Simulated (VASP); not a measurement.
The input files of a VASP run:

File POSCAR:
```
Be2C
1
    0.0000000000     2.2134000000     2.2134000000
    2.2134000000     0.0000000000     2.2134000000
    2.2134000000     2.2134000000     0.0000000000
Be C
2 1
Direct
  0.2500000000   0.2500000000   0.2500000000
  0.7500000000   0.7500000000   0.7500000000
  0.0000000000   0.0000000000   0.0000000000
```

### INCAR
```
SYSTEM = Be2C
PREC = Accurate
ENCUT = 520
EDIFF = 1E-6
NELM = 100
ALGO = Normal
LREAL = .FALSE.
LASPH = .TRUE.
ISMEAR = 0
SIGMA = 0.05
GGA = PE
LWAVE = .FALSE.
LCHARG = .FALSE.
ISIF = 2
```

File KPOINTS:
```
k-points along high-symmetry lines
6
Line-mode
Reciprocal
  0.000000   0.000000   0.000000 ! GAMMA
  0.500000   0.000000   0.500000 ! X

  0.500000   0.000000   0.500000 ! X
  0.625000   0.250000   0.625000 ! U

  0.375000   0.375000   0.750000 ! K
  0.000000   0.000000   0.000000 ! GAMMA

  0.000000   0.000000   0.000000 ! GAMMA
  0.500000   0.500000   0.500000 ! L

  0.500000   0.500000   0.500000 ! L
  0.500000   0.250000   0.750000 ! W

  0.500000   0.250000   0.750000 ! W
  0.500000   0.000000   0.500000 ! X
```

POTCAR, in this order: Be C (PBE.64 set). Program: vasp_std.

Problem. What happens when VASP runs on this input?

Solution. There is a fault: a line-mode KPOINTS file was used for a self-consistent run. The run ends without an error. Against the sound run, the energy per atom (σ→0) rises by 0.635 eV/atom; the pressure rises by 8.85 GPa.

### standard output
```
 POSCAR found type information on POSCAR BeC
 POSCAR found :  2 types and       3 ions
 Reading from existing POTCAR
 Reading from existing POTCAR
 LDA part: xc-table for (Slater+PW92), standard interpolation
 POSCAR, INCAR and KPOINTS ok, starting setup
 WAVECAR not read
 entering main loop
       N       E                     dE             d eps       ncg     rms          rms(c)
DAV:   1     0.537771166576E+01    0.53777E+01   -0.39184E+03   576   0.893E+02
DAV:   2    -0.165349389900E+02   -0.21913E+02   -0.20497E+02   952   0.119E+02
DAV:   3    -0.169222672500E+02   -0.38733E+00   -0.38733E+00   712   0.171E+01
DAV:   4    -0.169241053842E+02   -0.18381E-02   -0.18381E-02   912   0.127E+00
DAV:   5    -0.169241097669E+02   -0.43827E-05   -0.43827E-05   688   0.367E-02    0.598E+00
DAV:   6    -0.155571122568E+02    0.13670E+01   -0.57724E+00   584   0.134E+01    0.220E+00
DAV:   7    -0.155035416027E+02    0.53571E-01   -0.19098E-01   792   0.329E+00    0.132E+00
DAV:   8    -0.154973136562E+02    0.62279E-02   -0.10902E-02   608   0.146E+00    0.179E-01
DAV:   9    -0.154973786809E+02   -0.65025E-04   -0.80127E-05   912   0.811E-02    0.149E-01
DAV:  10    -0.154974991648E+02   -0.12048E-03   -0.34146E-04   592   0.144E-01    0.220E-02
DAV:  11    -0.154974877846E+02    0.11380E-04   -0.76401E-05   728   0.502E-02    0.451E-03
DAV:  12    -0.154974879573E+02   -0.17279E-06   -0.13336E-06   664   0.118E-02
   1 F= -.15497488E+02 E0= -.15497488E+02  d E =-.480002E-16
```

**OUTCAR**
```
------------------------ aborting loop because EDIFF is reached ----------------------------------------
  FORCE on cell =-STRESS in cart. coord.  units (eV):
  Direction    XX          YY          ZZ          XY          YZ          ZX
  --------------------------------------------------------------------------------------
  Total       -0.3941705     -0.3941705     -0.3941705     -0.0000000      0.0000000      0.0000000
  in kB      -29.1195730    -29.1195730    -29.1195730     -0.0000000      0.0000000      0.0000000
  external PRESSURE =     -29.1195730 kB  Pullay stress =       0.0000000 kB
  volume of cell :       21.69
      direct lattice vectors                 reciprocal lattice vectors
     0.000000000  2.213400000  2.213400000    -0.225896810  0.225896810  0.225896810
     2.213400000  0.000000000  2.213400000     0.225896810 -0.225896810  0.225896810
     2.213400000  2.213400000  0.000000000     0.225896810  0.225896810 -0.225896810
  FREE ENERGIE OF THE ION-ELECTRON SYSTEM (eV)
  ---------------------------------------------------
  free  energy   TOTEN  =       -15.4974879573 eV

  energy  without entropy=      -15.4974879573  energy(sigma->0) =      -15.49748796
```
(Selected blocks of OUTCAR.)

To mend it, correct KPOINTS.
KPOINTS:
```
Automatic mesh
0
Gamma
7 7 7
0 0 0
```
The mended run (PBE GGA, plane waves, VASP's PBE PAW potentials (set 64)) converges, and its OSZICAR ends with
```
   1 F= -.17401342E+02 E0= -.17401342E+02  d E =-.840121E-15
```

The compound is Be2C in the antifluorite structure. The cell was not relaxed at this level.
